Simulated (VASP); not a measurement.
# NbWS4 (Pmma) in VASP: relaxation of cell and atoms with PBE

Aim: the relaxation of cell and atoms of NbWS4 with PBE.

Program: VASP 6.6.1. These are calculated values, not measurements. Logs are shortened: lines on timing, memory, paths and dates and some standing lists are left out, and cuts for length are marked.

**1. The crystal as given**

It takes space group Pmma (No. 51, orthorhombic). Conventional cell: a = 13.300 Å, b = 3.250 Å, c = 5.630 Å, α = 90.00°, β = 90.00°, γ = 90.00°. Nb (site symmetry mm2) has 6 S at 2.45 Å as nearest neighbours. W (site symmetry mm2) is surrounded by 6 S at 2.45 Å. S (site symmetry m) is surrounded by 2 W at 2.45 Å and 1 Nb at 2.45 Å. S (site symmetry m) is surrounded by 2 Nb at 2.45 Å and 1 W at 2.45 Å.

The cell was built by a generator and needn't be a form met in nature.

**2. Relaxation of cell and atoms, PBE**

Contents of INCAR:

```
ALGO = Fast
EDIFF = 1E-4
EDIFFG = -0.08
ENCUT = 520
GGA = PE
IBRION = 2
ISIF = 3
ISMEAR = 0
LASPH = True
LCHARG = False
LREAL = Auto
LWAVE = False
NELM = 60
NSW = 24
PREC = Normal
SIGMA = 0.15
```

Contents of KPOINTS:

```
k-points
0
Gamma
  1 4 3
```

Contents of POSCAR:

```
NbWS4
1.0
   13.3000000000      0.0000000000      0.0000000000
    0.0000000000      3.2500000000      0.0000000000
    0.0000000000      0.0000000000      5.6300000000
Nb W S
2 2 8
Direct
    0.7500000000      0.0000000000      0.6666700000
    0.2500000000      0.0000000000      0.3333300000
    0.7500000000      0.5000000000      0.1666700000
    0.2500000000      0.5000000000      0.8333300000
    0.8680000000      0.0000000000      0.3333300000
    0.6320000000      0.0000000000      0.3333300000
    0.8680000000      0.5000000000      0.8333300000
    0.6320000000      0.5000000000      0.8333300000
    0.3680000000      0.0000000000      0.6666700000
    0.1320000000      0.0000000000      0.6666700000
    0.3680000000      0.5000000000      0.1666700000
    0.1320000000      0.5000000000      0.1666700000
```

Potentials or basis: VASP PAW PBE potentials, release 64 (Nb_sv, W_sv, S).

On the command line:

```sh
$ cat potpaw_PBE.64/Nb_sv/POTCAR potpaw_PBE.64/W_sv/POTCAR potpaw_PBE.64/S/POTCAR > POTCAR
$ mpirun -np 1 vasp_std > vasp.out
```

OUTCAR:

```text
EDIFF = 1E-4
   EDIFFG = -0.08
   ENCUT = 520
   GGA = PE
   IBRION = 2
   ISIF = 3
   ISMEAR = 0
   LASPH = True
   LREAL = Auto
   NELM = 60
   NSW = 24
   PREC = Normal

 ion  position               nearest neighbor table
   1  0.750  0.000  0.667-   7 2.45   8 2.45   7 2.45   8 2.45   5 2.45   6 2.45   3 3.25   3 3.25
                             3 3.25   3 3.25
   2  0.250  0.000  0.333-  11 2.45  12 2.45  11 2.45  12 2.45   9 2.45  10 2.45   4 3.25   4 3.25
                             4 3.25   4 3.25
   3  0.750  0.500  0.167-   5 2.45   6 2.45   5 2.45   6 2.45   7 2.45   8 2.45   1 3.25   1 3.25
                             1 3.25   1 3.25
   4  0.250  0.500  0.833-   9 2.45  10 2.45   9 2.45  10 2.45  11 2.45  12 2.45   2 3.25   2 3.25
                             2 3.25   2 3.25
   5  0.868  0.000  0.333-   3 2.45   3 2.45   1 2.45
   6  0.632  0.000  0.333-   3 2.45   3 2.45   1 2.45
   7  0.868  0.500  0.833-   1 2.45   1 2.45   3 2.45
   8  0.632  0.500  0.833-   1 2.45   1 2.45   3 2.45
   9  0.368  0.000  0.667-   4 2.45   4 2.45   2 2.45
  10  0.132  0.000  0.667-   4 2.45   4 2.45   2 2.45
  11  0.368  0.500  0.167-   2 2.45   2 2.45   4 2.45
  12  0.132  0.500  0.167-   2 2.45   2 2.45   4 2.45

  LATTYP: Found a simple orthorhombic cell.
 ALAT       =     3.2500000000
 B/A-ratio  =     1.7323076923
 C/A-ratio  =     4.0923076923

  Lattice vectors:

 A1 = (   0.0000000000,   3.2500000000,   0.0000000000)
 A2 = (   0.0000000000,   0.0000000000,   5.6300000000)
 A3 = (  13.3000000000,   0.0000000000,   0.0000000000)

Analysis of symmetry for initial positions (statically):
=====================================================================
 Subroutine PRICEL returns:
 Original cell was already a primitive cell.

 Routine SETGRP: Setting up the symmetry group for a
 simple orthorhombic supercell.

 Subroutine GETGRP returns: Found  8 space group operations
 (whereof  4 operations were pure point group operations)
 out of a pool of  8 trial point group operations.

The static configuration has the point symmetry C_2h.
 The point group associated with its full space group is D_2h.

Analysis of symmetry for dynamics (positions and initial velocities):
=====================================================================
 Subroutine PRICEL returns:
 Original cell was already a primitive cell.

 Routine SETGRP: Setting up the symmetry group for a
 simple orthorhombic supercell.

 Subroutine GETGRP returns: Found  8 space group operations
 (whereof  4 operations were pure point group operations)
 out of a pool of  8 trial point group operations.

The dynamic configuration has the point symmetry C_2h.
 The point group associated with its full space group is D_2h.

 Subroutine INISYM returns: Found  8 space group operations
 (whereof  4 operations are pure point group operations),
 and found     1 'primitive' translations

----------------------------------------------------------------------------------------

                                     Primitive cell

  volume of cell :     243.3568

  direct lattice vectors                    reciprocal lattice vectors
    13.300000000  0.000000000  0.000000000     0.075187970  0.000000000  0.000000000
     0.000000000  3.250000000  0.000000000     0.000000000  0.307692308  0.000000000
     0.000000000  0.000000000  5.630000000     0.000000000  0.000000000  0.177619893

  length of vectors
    13.300000000  3.250000000  5.630000000     0.075187970  0.307692308  0.177619893

  position of ions in fractional coordinates (direct lattice)
     0.750000000  0.000000000  0.666670000
     0.250000000  0.000000000  0.333330000
     0.750000000  0.500000000  0.166670000
     0.250000000  0.500000000  0.833330000
     0.868000000  0.000000000  0.333330000
     0.632000000  0.000000000  0.333330000
     0.868000000  0.500000000  0.833330000
     0.632000000  0.500000000  0.833330000
     0.368000000  0.000000000  0.666670000
     0.132000000  0.000000000  0.666670000
     0.368000000  0.500000000  0.166670000
     0.132000000  0.500000000  0.166670000

  ion indices of the primitive-cell ions
   primitive index   ion index
                 1           1
                 2           2
                 3           3
                 4           4
                 5           5
                 6           6
                 7           7
                 8           8
                 9           9
                10          10
                11          11
                12          12

----------------------------------------------------------------------------------------

 KPOINTS: k-points

Automatic generation of k-mesh.
 Grid dimensions read from file:
 generate k-points for:    1    4    3

 Generating k-lattice:

  Cartesian coordinates                     Fractional coordinates (reciprocal lattice)
     0.075187970  0.000000000  0.000000000     1.000000000  0.000000000  0.000000000
     0.000000000  0.076923077  0.000000000     0.000000000  0.250000000  0.000000000
     0.000000000  0.000000000  0.059206631     0.000000000  0.000000000  0.333333333

  Length of vectors
     0.075187970  0.076923077  0.059206631

  Shift w.r.t. Gamma in fractional coordinates (k-lattice)
     0.000000000  0.000000000  0.000000000

 Subroutine IBZKPT returns following result:
 ===========================================

 Found      6 irreducible k-points:

 Following reciprocal coordinates:
            Coordinates               Weight
  0.000000  0.000000  0.000000      1.000000
  0.000000  0.250000  0.000000      2.000000
  0.000000  0.500000  0.000000      1.000000
  0.000000  0.000000  0.333333      2.000000
  0.000000  0.250000  0.333333      4.000000
  0.000000  0.500000  0.333333      2.000000
   k-points           NKPTS =      6   k-points in BZ     NKDIM =      6   number of bands    NBANDS=     61
   number of dos      NEDOS =    301   number of ions     NIONS =     12
   total plane-waves  NPLWV =  46080
   dimension x,y,z NGX =    80 NGY =   18 NGZ =   32
   dimension x,y,z NGXF=   160 NGYF=   36 NGZF=   64
   ions per type =               2   2   8
   NGX,Y,Z   is equivalent  to a cutoff of  10.00,  9.21,  9.45 a.u.
   NGXF,Y,Z  is equivalent  to a cutoff of  20.00, 18.41, 18.90 a.u.
 SYSTEM =  unknown system
   PREC   = normal    normal or accurate (medium, high low for compatibility)
   ISTART =      0    job   : 0-new  1-cont  2-samecut
   ICHARG =      2    charge: 1-file 2-atom 10-const
   ISPIN  =      1    spin polarized calculation?
   LNONCOLLINEAR =      F non collinear calculations
   LSORBIT =      F    spin-orbit coupling
   LASPH  =      T    aspherical Exc in radial PAW
   ENCUT  =  520.0 eV  38.22 Ry    6.18 a.u.  24.73  6.04 10.47*2*pi/ulx,y,z
   NELM   =     60;   NELMIN=  2; NELMDL= -5     # of ELM steps
   EDIFF  = 0.1E-03   stopping-criterion for ELM
   LREAL  =      T    real-space projection
   EDIFFG = -.8E-01   stopping-criterion for IOM
   NSW    =     24    number of steps for IOM
   IBRION =      2    ionic relax: 0-MD 1-quasi-New 2-CG
   NFREE  =      1    steps in history (QN), initial steepest desc. (CG)
   ISIF   =      3    stress and relaxation
   ISYM   =      2    0-nonsym 1-usesym 2-fastsym
   POTIM  = 0.5000    time-step for ionic-motion
   TEBEG  =    0.0;   TEEND  =   0.0 temperature during run
   PSTRESS=    0.0 pullay stress
   NELECT =     102.0000    total number of electrons
   NUPDOWN=      -1.0000    fix difference up-down
   EMIN   =  10.00;   EMAX   =-10.00  energy-range for DOS
   EFERMI =   0.00;   METHOD = LEGACY
   ISMEAR =     0;   SIGMA  =   0.15  broadening in eV -4-tet -1-fermi 0-gaus
   EFERMI_NEDOS =   21; number of points for ismear=-14 and -15
   IALGO  =     68    algorithm
   IMIX   =      4    mixing-type and parameters
     AMIX     =   0.40;   BMIX     =  1.00
     AMIX_MAG =   1.60;   BMIX_MAG =  1.00
  volume/ion in A,a.u.               =      20.28       136.85
  Fermi-wavevector in a.u.,A,eV,Ry     =   1.225163  2.315222 20.422666  1.501024
  Thomas-Fermi vector in A             =   2.360211
   LORBIT       =      0    0 simple, 1 ext, 2 COOP (PROOUT), +10 PAW based schemes
   GGA     = PE    functional components
   LHFCALC =     F    Hartree Fock is set to
   AEXX    =    0.0000 exact exchange contribution
   IVDW    =     0    specifies the selected vdW correction
   LEPSILON=     F    determine dielectric tensor
   LRPA    =     F    only Hartree local field effects (RPA)
 conjugate gradient relaxation of ions
 non-spin polarized calculation
 RMM-DIIS sequential band-by-band and
 Gauss-broadening in eV      SIGMA  =   0.15
  energy-cutoff  :      520.00
  volume of cell :      243.36
 maximum number of plane-waves:      6596
   NGX = 49   NGY = 13   NGZ = 21

--------------------------------------- Ionic step        1  -------------------------------------------

 number of electron     102.0000082 magnetization

 Free energy of the ion-electron system (eV)
  ---------------------------------------------------
  ext. energy  EPLUGINS =         0.00000000
  ---------------------------------------------------
  free energy    TOTEN  =       -90.43313733 eV

  energy without entropy =      -90.36547250  energy(sigma->0) =      -90.39930491

------------------------ aborting loop because EDIFF is reached ----------------------------------------

  FORCE on cell =-STRESS in cart. coord.  units (eV):
  Direction    XX          YY          ZZ          XY          YZ          ZX
  --------------------------------------------------------------------------------------
  -------------------------------------------------------------------------------------
  Total       -0.3777477      2.8604720      1.6168091      0.0000000      0.0000000      0.0000000
  in kB       -2.4869611     18.8323663     10.6445164      0.0000000      0.0000000      0.0000000
  external PRESSURE =       8.9966406 kB  Pullay stress =       0.0000000 kB
[... 119 lines left out ...]
  FREE ENERGIE OF THE ION-ELECTRON SYSTEM (eV)
  ---------------------------------------------------
  free  energy   TOTEN  =       -90.5236222075 eV

  energy  without entropy=      -90.4631089889  energy(sigma->0) =      -90.49336560

 E-fermi :   5.2875     XC(G=0): -10.0114

 val. band max:        5.2490164424   @ k =   0.0000   0.2500   0.0000
 cond. band min:       5.5244989301   @ k =   0.0000   0.0000   0.3333
 fundamental gap:      0.2754824878
 Fermi energy:         5.2874932776

 k-point     1 :       0.0000    0.0000    0.0000
  band No.  band energies     occupation
      1     -68.7138      2.00000
      2     -68.7138      2.00000
      3     -49.3829      2.00000
      4     -49.3829      2.00000
      5     -32.9411      2.00000
      6     -32.9411      2.00000
[... 373 lines left out ...]
     60       9.0343      0.00000
     61       9.4798      0.00000

[... ionic steps 4 to 9 ...]

--------------------------------------- Ionic step       10  -------------------------------------------

 number of electron     102.0000018 magnetization

------------------------ aborting loop because EDIFF is reached ----------------------------------------

  FORCE on cell =-STRESS in cart. coord.  units (eV):
  Direction    XX          YY          ZZ          XY          YZ          ZX
  --------------------------------------------------------------------------------------
  -------------------------------------------------------------------------------------
  Total       -0.0130237      0.2358553      0.0493443      0.0000000      0.0000000      0.0000000
  in kB       -0.0841985      1.5248090      0.3190120      0.0000000      0.0000000      0.0000000
  external PRESSURE =       0.5865408 kB  Pullay stress =       0.0000000 kB
[... 77 lines left out ...]
  energy  without entropy=      -90.4829600377  energy(sigma->0) =      -90.51353935

--------------------------------------- Ionic step       12  -------------------------------------------

 number of electron     102.0000016 magnetization

 Free energy of the ion-electron system (eV)
  ---------------------------------------------------
  ext. energy  EPLUGINS =         0.00000000
  ---------------------------------------------------
  free energy    TOTEN  =       -90.54711707 eV

  energy without entropy =      -90.48816940  energy(sigma->0) =      -90.51764324

 E-fermi :   5.1285     XC(G=0):  -9.9250

 val. band max:        5.0998287151   @ k =   0.0000   0.5000   0.0000
 cond. band min:       5.3167372562   @ k =   0.0000   0.0000   0.3333
 fundamental gap:      0.2169085412
 Fermi energy:         5.1284811361

 k-point     1 :       0.0000    0.0000    0.0000
  band No.  band energies     occupation
      1     -68.9047      2.00000
      2     -68.9047      2.00000
      3     -49.5759      2.00000
      4     -49.5759      2.00000
      5     -33.1297      2.00000
      6     -33.1297      2.00000
[... 412 lines left out ...]
  FREE ENERGIE OF THE ION-ELECTRON SYSTEM (eV)
  ---------------------------------------------------
  free  energy   TOTEN  =       -90.5471170668 eV

  energy  without entropy=      -90.4881694035  energy(sigma->0) =      -90.51764324

 reached required accuracy - stopping structural energy minimisation
```

It took 3.8 min on 1 thread of Intel Xeon Platinum 8559C (Emerald Rapids), shared host; peak memory 0.25 GiB.

What came out:

| Property | Result |
| --- | --- |
| Free energy | -90.5471 eV |
| Relaxed volume | 20.74 Å³/atom |
| Relaxed cell | a = 13.411 Å, b = 3.279 Å, c = 5.660 Å, α = 90.00°, β = 90.00°, γ = 90.00° |
| Space group after relaxing (to 0.05 Å) | Pmma (No. 51) |
| Energy gained by relaxing | 9.5 meV/atom |
| Ionic steps | 12 |
| Pressure after relaxing | 0.2 GPa |
| Largest force after relaxing | 0.048 eV/Å |
| Band gap on the k mesh | none (metal or under the smearing width) |

Forces on the atoms (eV/Å):
```
Nb   0.000  0.000 -0.022
Nb   0.000  0.000  0.022
W    0.000  0.000 -0.036
W    0.000  0.000  0.036
S   -0.021  0.000  0.012
S    0.021  0.000  0.012
S   -0.048  0.000  0.009
S    0.048  0.000  0.009
S   -0.021  0.000 -0.012
S    0.021  0.000 -0.012
S   -0.048  0.000 -0.009
S    0.048  0.000 -0.009
```

Stress tensor (GPa, compression positive):
```
0.27 0.00 0.00
0.00 0.38 0.00
0.00 0.00 0.00
```

Step by step:
```tsv
step	energy change (eV)	largest force (eV/Å)	pressure (GPa)	volume (Å³)
1	0.0000	0.5929	0.90	243.36
2	-0.0882	0.2527	-0.60	247.38
3	-0.0905	0.2373	-0.67	248.04
4	-0.0850	0.2261	-1.28	249.35
5	-0.0905	0.2265	-0.98	248.29
6	-0.0824	0.2911	1.52	245.08
7	-0.1006	0.1608	0.19	246.91
8	-0.1058	0.0810	0.06	247.20
9	-0.1061	0.0922	0.09	247.29
10	-0.1095	0.0873	0.06	247.82
11	-0.1110	0.0851	0.04	248.37
12	-0.1140	0.0485	0.22	248.89
```

Final structure:
```cif
data_structure
_symmetry_space_group_name_H-M 'P 1'
_symmetry_Int_Tables_number 1
_cell_length_a 13.4105
_cell_length_b 3.2791
_cell_length_c 5.6599
_cell_angle_alpha 90.000
_cell_angle_beta 90.000
_cell_angle_gamma 90.000
_cell_volume 248.89
loop_
_atom_site_label
_atom_site_type_symbol
_atom_site_fract_x
_atom_site_fract_y
_atom_site_fract_z
_atom_site_occupancy
Nb1 Nb 0.75000 0.00000 0.67386 1
Nb2 Nb 0.25000 0.00000 0.32614 1
W1 W 0.75000 0.50000 0.16241 1
W2 W 0.25000 0.50000 0.83759 1
S1 S 0.86457 0.00000 0.32731 1
S2 S 0.63543 0.00000 0.32731 1
S3 S 0.86755 0.50000 0.83753 1
S4 S 0.63245 0.50000 0.83753 1
S5 S 0.36457 0.00000 0.67268 1
S6 S 0.13543 0.00000 0.67268 1
S7 S 0.36755 0.50000 0.16247 1
S8 S 0.13245 0.50000 0.16247 1
```

Levels at points of the mesh, in eV from the Fermi level:
```csv
k point,band 49,band 50,band 51,band 52,band 53,band 54
"(0.00, 0.00, 0.00)",-0.39,-0.30,0.35,1.03,2.93,2.94
"(0.00, 0.50, 0.00)",-0.27,-0.22,-0.05,-0.03,2.29,2.46
```

Caveat: the k mesh is coarse (spacing up to 0.48 Å⁻¹), so the values aren't converged; this functional lacks dispersion, which binds the layers, so the pressure and a relaxed spacing across them are unreliable; the relaxation stopped at a loose force limit of 0.08 eV/Å, so its end isn't a converged minimum.
